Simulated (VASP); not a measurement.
TcS2:

```
Tc S
1.0
     1.83292    1.05823    5.54160
    -1.83292    1.05823    5.54160
     0.00000   -2.11647    5.54160
Tc S
1 2
Cartesian
  0.0000 0.0000 0.0000
  0.0000 0.0000 4.1894
  0.0000 0.0000 12.4353
```

The cell was built by a generator and needn't be a form met in nature.

Base run:

| Item | Value |
| --- | --- |
| Program | VASP 6.6.1 |
| Functional | LDA |
| Potentials or basis | VASP PAW LDA potentials, release 64 (Tc_pv, S) |
| Cutoff | 520 eV |
| k mesh | 6 × 6 × 6 |
| Occupations | gaussian, width 0.05 eV |
| Spin | collinear spin, ferromagnetic start |
| Starting moments | [0.5, 0.0, 0.0] μB |
| Hubbard terms | Tc d U = 7 eV |

Its results: pressure -6.7 GPa; site moments Tc +3.25; S -0.12 μB; largest force 0.595 eV/Å.

Problem. After a change of settings the same cell gave: pressure -9.5 GPa; site moments Tc +1.06; S -0.03 μB; largest force 0.722 eV/Å. Which change was it?
A. further incar settings from ALGO = Normal; EDIFF = 1e-06; NBANDS = 24 to ALGO = Normal; EDIFF = 1e-06
B. fixed moment from none to 1 μB
C. hubbard terms from Tc d U = 7 eV to Tc d U = 6 eV; further incar settings from ALGO = Normal; EDIFF = 1e-06; NBANDS = 24 to ALGO = Normal; EDIFF = 1e-07
D. hubbard terms from Tc d U = 7 eV to Tc d U = 6 eV

Solution. B.

Caveats: the total moment is fixed, so each spin has its own Fermi level (some runs).

Timing: 6 timed runs behind this (LDA+U single point; inputs of 3 atoms) needed 2.9 to 5.6 min of wall time each (median 3.9 min), on one MPI rank of Intel Xeon Platinum 8375C (Ice Lake). Launch command: `mpirun -np 1 vasp_std > vasp.out`. The hosts were shared with other jobs, which can slow a run.
